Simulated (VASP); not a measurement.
# C₂H₃F₃: convergence, constrained molecular dynamics

C₂H₃F₃, molecule in box, 8 atoms in the cell. PBE, constrained or biased molecular dynamics; PAW potentials F, C, H (PBE set). VASP 6.6.1.

Wanted: energy drift within 1 meV/atom/ps; spread of the total energy within 1 meV/atom.

Temperature (K): 300; Held coordinates: all bonds to hydrogen; Forces: trained on the fly.

POSCAR:
```
H3C2F3
   1.00000000000000
     8.5000000000000000    0.0000000000000000    0.0000000000000000
     0.0000000000000000    9.0000000000000000    0.0000000000000000
     0.0000000000000000    0.0000000000000000    9.0000000000000000
  F               C               H
     3     2     3
Direct
     0.4236800352756646    0.4213208374511345    0.5079702057694746
     0.3085934495270249    0.2716446162794311    0.2491582963056296
     0.2353279414948485    0.4939168769385014    0.1611780108927789
     0.4002160009469541    0.4894696051091697    0.3695207553751509
     0.2657303548514776    0.4134057748061519    0.2898176171883565
     0.5077409020309044    0.4766496672683484    0.3029024660216643
     0.3698763722405024    0.6070860178223492    0.3864963644378846
     0.1568826144893036    0.4090348444180820    0.3560485541188051
```

The series start from Time step (fs): 1; SHAKETOL: 1e-6. Each series keeps the choices made before it, and each single choice may use up half of a tolerance.

## Time step (fs)

| Time step (fs) | Energy drift (meV/atom/ps) | Spread of the total energy (meV/atom) | Time (s) |
|---|---|---|---|
| 4 | 0.0 | 0.7 | 3.6 |
| 3 | 0.0 | 0.4 | 4.1 |
| 2 | 0.0 | 0.2 | 5.9 |
| 1.5 | 0.0 | 0.1 | 7.9 |
| 1 | 0.0 | 0.1 | 13 |
| 0.5 (reference) | 0.0 | 0.0 | 22 |

Chosen: 3, the loosest value from which every tighter one stays within half of the tolerance.

## SHAKETOL

| SHAKETOL | Energy drift (meV/atom/ps) | Spread of the total energy (meV/atom) | Time (s) |
|---|---|---|---|
| 0.01 | -1.4 | 4.2 | 4.7 |
| 0.001 | -0.5 | 1.6 | 4.3 |
| 0.0001 | -0.1 | 0.4 | 4.4 |
| 1e-5 | 0.0 | 0.4 | 4.5 |
| 1e-6 | 0.0 | 0.4 | 4.1 |
| 1e-8 (reference) | 0.0 | 0.3 | 4.3 |

Chosen: 0.0001.

## All choices together

| Input | Energy drift (meV/atom/ps) | Spread of the total energy (meV/atom) | Time (s) |
|---|---|---|---|
| no constraints at a long step (naive) | no result | no result | 1.1 |
| chosen settings | -0.1 | 0.4 | 4.4 |
| reference settings throughout | 0.0 | 0.0 | 22 |

The tolerance is met.

## The input

INCAR:
```
PREC = Normal
ENCUT = 400
ISYM = 0
ISMEAR = 0
SIGMA = 0.05
LWAVE = False
LCHARG = False
ML_LMLFF = True
ML_MODE = run
NWRITE = 0
IBRION = 0
ISIF = 2
TEBEG = 300
POTIM = 3.0
RANDOM_SEED = 760678 0 0
MDALGO = 1
ANDERSEN_PROB = 0.0
SHAKETOL = 1E-4
NSW = 3330
ML_OUTBLOCK = 10
```

KPOINTS:
```
k-points
0
Gamma
  1 1 1
```

ICONST:
```
R 4 6 0
R 4 7 0
R 5 8 0
```

Commands:
```
cat potpaw_PBE.64/F/POTCAR potpaw_PBE.64/C/POTCAR potpaw_PBE.64/H/POTCAR > POTCAR
cp ../ML_FF ML_FF
cp ../POSCAR.min POSCAR
mpirun -np 4 vasp_gam > vasp.out
```

Limits: ML_FF is the force field of an earlier training run on this subject; POSCAR.min is its relaxed minimum; forces come from a force field fitted to DFT on this subject alone.

The chosen input took VASP 6.6.1 4.4 s on 4 cores (Intel Xeon 6975P-C (Granite Rapids)), a shared host.
